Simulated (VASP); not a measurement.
# KScS2 (CuAu-ordered zincblende type (invented)) in VASP: further runs

KScS2 (CuAu-ordered zincblende type (invented)) is run at these levels: PBE, r2SCAN; tasks: single point, relaxation of cell and atoms, relaxation of the atoms.

Program: VASP 6.6.1. These are calculated values, not measurements. Logs are shortened: lines on timing, memory, paths and dates and some standing lists are left out, and cuts for length are marked.

## 1. The cell of the first run

It takes space group P-4m2 (No. 115, tetragonal). Conventional cell: a = 4.122 Å, b = 4.122 Å, c = 7.314 Å, α = 90.00°, β = 90.00°, γ = 90.00°. Within 4.1 Å of K (site symmetry -4m2) lie 4 S at 3.09 Å. Sc (site symmetry -4m2) has 4 S at 2.47 Å within 3.3 Å. S (site symmetry 2mm) has 2 Sc at 2.47 Å and 2 K at 3.09 Å within 3.3 Å.

## 2. Single point, PBE

Input file INCAR:

```
SYSTEM = KScS2
PREC = Accurate ; ENCUT = 520
EDIFF = 1E-6 ; ISMEAR = 0
SIGMA = 0.1 ; LREAL = .FALSE.
LASPH = .TRUE. ; NELM = 80
ALGO = Normal ; ISIF = 2
LWAVE = .FALSE. ; LCHARG = .FALSE.
GGA = PE ; NBANDS = 24
```

Input file KPOINTS:

```
Automatic mesh
0
G
  4 4 4
  0 0 0
```

Input file POSCAR:

```
KScS2
1.0
    4.1219350788      0.0000000000      0.0000000000
    0.0000000000      4.1219350788      0.0000000000
    0.0000000000      0.0000000000      7.3142682879
K Sc S
1 1 2
Direct
    0.0000000000      0.0000000000      0.0000000000
    0.5000000000      0.5000000000      0.5000000000
    0.0000000000      0.5000000000      0.3140865899
    0.5000000000      0.0000000000      0.6859134101
```

Potentials or basis: VASP PAW PBE potentials, release 64 (K_sv, Sc_sv, S).

Launch:

```bash
cat potpaw_PBE.64/K_sv/POTCAR potpaw_PBE.64/Sc_sv/POTCAR potpaw_PBE.64/S/POTCAR > POTCAR
mpirun -np 1 vasp_std > vasp.out
```

OUTCAR:

```text
SYSTEM = KScS2
   PREC = Accurate
   ENCUT = 520
   EDIFF = 1E-6
   ISMEAR = 0
   LREAL = .FALSE.
   LASPH = .TRUE.
   NELM = 80
   ISIF = 2
   GGA = PE

 ion  position               nearest neighbor table
   1  0.000  0.000  0.000-   3 3.09   4 3.09   3 3.09   4 3.09
   2  0.500  0.500  0.500-   3 2.47   4 2.47   4 2.47   3 2.47
   3  0.000  0.500  0.314-   2 2.47   2 2.47   1 3.09   1 3.09
   4  0.500  0.000  0.686-   2 2.47   2 2.47   1 3.09   1 3.09

  LATTYP: Found a simple tetragonal cell.
 ALAT       =     4.1219350788
 C/A-ratio  =     1.7744744029

  Lattice vectors:

 A1 = (   4.1219350788,   0.0000000000,   0.0000000000)
 A2 = (   0.0000000000,   4.1219350788,   0.0000000000)
 A3 = (   0.0000000000,   0.0000000000,   7.3142682879)

Analysis of symmetry for initial positions (statically):
=====================================================================
 Subroutine PRICEL returns:
 Original cell was already a primitive cell.

 Routine SETGRP: Setting up the symmetry group for a
 simple tetragonal supercell.

 Subroutine GETGRP returns: Found  8 space group operations
 (whereof  8 operations were pure point group operations)
 out of a pool of 16 trial point group operations.

The static configuration has the point symmetry D_2d.

Analysis of symmetry for dynamics (positions and initial velocities):
=====================================================================
 Subroutine PRICEL returns:
 Original cell was already a primitive cell.

 Routine SETGRP: Setting up the symmetry group for a
 simple tetragonal supercell.

 Subroutine GETGRP returns: Found  8 space group operations
 (whereof  8 operations were pure point group operations)
 out of a pool of 16 trial point group operations.

The dynamic configuration has the point symmetry D_2d.

 Subroutine INISYM returns: Found  8 space group operations
 (whereof  8 operations are pure point group operations),
 and found     1 'primitive' translations

----------------------------------------------------------------------------------------

                                     Primitive cell
[... 81 lines left out ...]
   ICHARG =      2    charge: 1-file 2-atom 10-const
   ISPIN  =      1    spin polarized calculation?
   LNONCOLLINEAR =      F non collinear calculations
   LSORBIT =      F    spin-orbit coupling
   LASPH  =      T    aspherical Exc in radial PAW
   ENCUT  =  520.0 eV  38.22 Ry    6.18 a.u.   7.66  7.66 13.60*2*pi/ulx,y,z
   NELM   =     80;   NELMIN=  2; NELMDL= -5     # of ELM steps
   EDIFF  = 0.1E-05   stopping-criterion for ELM
   LREAL  =      F    real-space projection
   EDIFFG = 0.1E-04   stopping-criterion for IOM
   NSW    =      0    number of steps for IOM
   IBRION =     -1    ionic relax: 0-MD 1-quasi-New 2-CG
   NFREE  =      0    steps in history (QN), initial steepest desc. (CG)
   ISIF   =      2    stress and relaxation
   ISYM   =      2    0-nonsym 1-usesym 2-fastsym
   POTIM  = 0.5000    time-step for ionic-motion
   TEBEG  =    0.0;   TEEND  =   0.0 temperature during run
   PSTRESS=    0.0 pullay stress
   NELECT =      32.0000    total number of electrons
   NUPDOWN=      -1.0000    fix difference up-down
   EMIN   =  10.00;   EMAX   =-10.00  energy-range for DOS
   EFERMI =   0.00;   METHOD = LEGACY
   ISMEAR =     0;   SIGMA  =   0.10  broadening in eV -4-tet -1-fermi 0-gaus
   EFERMI_NEDOS =   21; number of points for ismear=-14 and -15
   IALGO  =     38    algorithm
   IMIX   =      4    mixing-type and parameters
     AMIX     =   0.40;   BMIX     =  1.00
     AMIX_MAG =   1.60;   BMIX_MAG =  1.00
  volume/ion in A,a.u.               =      31.07       209.66
  Fermi-wavevector in a.u.,A,eV,Ry     =   1.041519  1.968185 14.759074  1.084761
  Thomas-Fermi vector in A             =   2.176143
   LORBIT       =      0    0 simple, 1 ext, 2 COOP (PROOUT), +10 PAW based schemes
   GGA     = PE    functional components
   LHFCALC =     F    Hartree Fock is set to
   AEXX    =    0.0000 exact exchange contribution
   IVDW    =     0    specifies the selected vdW correction
   LEPSILON=     F    determine dielectric tensor
   LRPA    =     F    only Hartree local field effects (RPA)
 non-spin polarized calculation
 Gauss-broadening in eV      SIGMA  =   0.10
  energy-cutoff  :      520.00
  volume of cell :      124.27
 maximum number of plane-waves:      3395
 NGX is ok and might be reduce to    32
   NGX = 15   NGY = 15   NGZ = 27

 number of electron      31.9999998 magnetization

 Free energy of the ion-electron system (eV)
  ---------------------------------------------------
  ext. energy  EPLUGINS =         0.00000000
  ---------------------------------------------------
  free energy    TOTEN  =       -21.72210553 eV

  energy without entropy =      -21.72210553  energy(sigma->0) =      -21.72210553

 E-fermi :   0.7924     XC(G=0):  -7.6777

 val. band max:        0.2073556386   @ k =   0.0000   0.0000   0.0000
 cond. band min:       2.8276174707   @ k =   0.5000   0.5000   0.5000
 fundamental gap:      2.6202618322
 Fermi energy:         0.7924467044

 k-point     1 :       0.0000    0.0000    0.0000
  band No.  band energies     occupation
      1     -48.2758      2.00000
      2     -28.7887      2.00000
      3     -26.9741      2.00000
      4     -26.8635      2.00000
      5     -26.8635      2.00000
      6     -12.3461      2.00000
[... 475 lines left out ...]
     23       6.5897      0.00000
     24       6.5897      0.00000

------------------------ aborting loop because EDIFF is reached ----------------------------------------

  FORCE on cell =-STRESS in cart. coord.  units (eV):
  Direction    XX          YY          ZZ          XY          YZ          ZX
  --------------------------------------------------------------------------------------
  -------------------------------------------------------------------------------------
  Total        0.0429628      0.0429628      0.0772000      0.0000000      0.0000000     -0.0000000
  in kB        0.5538987      0.5538987      0.9953016      0.0000000      0.0000000     -0.0000000
  external PRESSURE =       0.7010330 kB  Pullay stress =       0.0000000 kB

 VOLUME and BASIS-vectors are now :
 -----------------------------------------------------------------------------
  energy-cutoff  :      520.00
  volume of cell :      124.27
      direct lattice vectors                 reciprocal lattice vectors
     4.121935079  0.000000000  0.000000000     0.242604500  0.000000000  0.000000000
     0.000000000  4.121935079  0.000000000     0.000000000  0.242604500  0.000000000
     0.000000000  0.000000000  7.314268288     0.000000000  0.000000000  0.136719076

 POSITION                                       TOTAL-FORCE (eV/Angst)
 -----------------------------------------------------------------------------------
      0.00000      0.00000      0.00000        -0.000000      0.000000     -0.000000
      2.06097      2.06097      3.65713        -0.000000     -0.000000     -0.000000
      0.00000      2.06097      2.29731        -0.000000      0.000000     -0.017418
      2.06097      0.00000      5.01695         0.000000      0.000000      0.017418
 -----------------------------------------------------------------------------------
    total drift:                                0.000000      0.000000     -0.000000

  FREE ENERGIE OF THE ION-ELECTRON SYSTEM (eV)
  ---------------------------------------------------
  free  energy   TOTEN  =       -21.7221055296 eV

  energy  without entropy=      -21.7221055296  energy(sigma->0) =      -21.72210553
```

OSZICAR:

```text
N       E                     dE             d eps       ncg     rms          rms(c)
DAV:   1     0.327241822506E+03    0.32724E+03   -0.14092E+04   872   0.121E+03
DAV:   2     0.122737557024E+02   -0.31497E+03   -0.30000E+03   880   0.355E+02
DAV:   3    -0.235044301559E+02   -0.35778E+02   -0.34407E+02  1360   0.114E+02
DAV:   4    -0.250509317398E+02   -0.15465E+01   -0.15436E+01  1432   0.223E+01
DAV:   5    -0.251011578704E+02   -0.50226E-01   -0.50214E-01  1264   0.368E+00    0.102E+01
DAV:   6    -0.217576084594E+02    0.33435E+01   -0.77175E+00  1224   0.236E+01    0.532E+00
DAV:   7    -0.217200660685E+02    0.37542E-01   -0.60755E-01   984   0.436E+00    0.393E+00
DAV:   8    -0.217110707556E+02    0.89953E-02   -0.13913E-01  1424   0.213E+00    0.105E+00
DAV:   9    -0.217181518247E+02   -0.70811E-02   -0.28309E-02  1216   0.106E+00    0.359E-01
DAV:  10    -0.217196880939E+02   -0.15363E-02   -0.25430E-03  1208   0.430E-01    0.193E-01
DAV:  11    -0.217216747893E+02   -0.19867E-02   -0.20435E-03   888   0.267E-01    0.961E-02
DAV:  12    -0.217220023196E+02   -0.32753E-03   -0.48069E-04  1192   0.160E-01    0.631E-02
DAV:  13    -0.217220977557E+02   -0.95436E-04   -0.18111E-04   912   0.803E-02    0.296E-02
DAV:  14    -0.217221054560E+02   -0.77003E-05   -0.26428E-05  1384   0.338E-02    0.533E-03
DAV:  15    -0.217221055296E+02   -0.73613E-07   -0.73142E-07   736   0.770E-03
   1 F= -.21722106E+02 E0= -.21722106E+02  d E =-.434115E-17
```

Run time: 32 s. Hardware: 1 thread of Intel Xeon 6975P-C (Granite Rapids), shared host; peak memory 0.24 GiB.

Results:

```yaml
Free_energy: -21.7221 eV
Pressure: 0.1 GPa
Largest_force: 0.017 eV/Å
Band_gap_on_the_k_mesh: 2.62 eV, indirect (least direct gap 2.83 eV)
```

Forces in eV/Å, atoms in the order of the input:
```
K    0.000  0.000  0.000
Sc   0.000  0.000  0.000
S    0.000  0.000 -0.017
S    0.000  0.000  0.017
```

A k mesh can miss the band edges.

## 3. Single point, r2SCAN

Input file POSCAR:

```
KScS2
1.0
    4.1188401770      0.0000000000      0.0000000000
    0.0000000000      4.1188401770      0.0000000000
    0.0000000000      0.0000000000      7.3199842285
K Sc S
1 1 2
Direct
    0.0000000000      0.0000000000      0.0000000000
    0.5000000000      0.5000000000      0.5000000000
    0.0000000000      0.5000000000      0.3140126202
    0.5000000000      0.0000000000      0.6859873798
```

Input file INCAR.step1:

```
SYSTEM = KScS2
ALGO     = Normal         ! electronic algorithm
EDIFF    = 1E-4           ! SCF threshold, eV
ENCUT    = 520            ! plane-wave cutoff, eV
GGA      = PE             ! functional
ISMEAR   = 0              ! smearing method
LASPH    = .True.         ! aspherical terms in the spheres
LCHARG   = .False.        ! write CHGCAR
LREAL    = .False.        ! projectors in reciprocal space
LWAVE    = .True.         ! write WAVECAR
NBANDS   = 24             ! bands
NELM     = 100            ! most SCF steps
PREC     = Accurate       ! precision mode
SIGMA    = 0.01           ! smearing width, eV
```

Input file INCAR.step2:

```
SYSTEM = KScS2
ALGO     = Normal         ! electronic algorithm
EDIFF    = 1E-6           ! SCF threshold, eV
ENCUT    = 520            ! plane-wave cutoff, eV
ISIF     = 2              ! what is computed and relaxed
ISMEAR   = 0              ! smearing method
ISTART   = 1            
LASPH    = .True.         ! aspherical terms in the spheres
LCHARG   = .False.        ! write CHGCAR
LMIXTAU  = .True.       
LREAL    = .False.        ! projectors in reciprocal space
LWAVE    = .False.        ! write WAVECAR
METAGGA  = R2SCAN         ! meta-GGA
NBANDS   = 24             ! bands
NELM     = 100            ! most SCF steps
PREC     = Accurate       ! precision mode
SIGMA    = 0.01           ! smearing width, eV
```

Input file KPOINTS:

```
k-points
0
Gamma
  6 6 4
  0 0 0
```

Potentials or basis: VASP PAW PBE potentials, release 64 (K_sv, Sc_sv, S).

Launch:

```bash
cat potpaw_PBE.64/K_sv/POTCAR potpaw_PBE.64/Sc_sv/POTCAR potpaw_PBE.64/S/POTCAR > POTCAR
cp INCAR.step1 INCAR
mpirun -np 1 vasp_std > vasp.out
cp INCAR.step2 INCAR
mpirun -np 1 vasp_std > vasp.out
```

It took 2.7 min on 1 thread of Intel Xeon 6975P-C (Granite Rapids), shared host; peak memory 0.29 GiB.

Results (log left out):

```
Free energy            : -40.4563 eV
Pressure               : -0.3 GPa
Band gap on the k mesh : 2.93 eV, indirect (least direct gap 3.15 eV)
```

Forces on the atoms (eV/Å):
```
K    0.000  0.000  0.000
Sc   0.000  0.000  0.000
S    0.000  0.000 -0.002
S    0.000  0.000  0.002
```

Stress tensor (GPa, compression positive):
```
-0.38  0.00  0.00
 0.00 -0.38  0.00
 0.00  0.00 -0.23
```

Levels at points of the mesh, in eV from the valence-band top:
```csv
k point,band 14,band 15,band 16,band 17,band 18,band 19
"(0.00, 0.00, 0.00)",-1.26,0.00,0.00,3.64,3.72,3.80
"(0.50, 0.00, 0.00)",-1.25,-0.73,-0.07,3.51,4.16,4.20
"(0.50, 0.50, 0.00)",-0.71,-0.71,-0.21,2.94,2.94,3.80
"(0.00, 0.00, 0.50)",-1.36,-0.02,-0.02,3.51,3.80,3.94
"(0.50, 0.00, 0.50)",-1.25,-0.48,-0.08,3.55,4.18,4.21
"(0.50, 0.50, 0.50)",-0.71,-0.71,-0.49,2.93,2.93,3.77
```

Caveat: the PAW data sets were made with another functional, which shifts forces and pressure a little. A k mesh can miss the band edges.

(Part 1 of 2 ends here.)
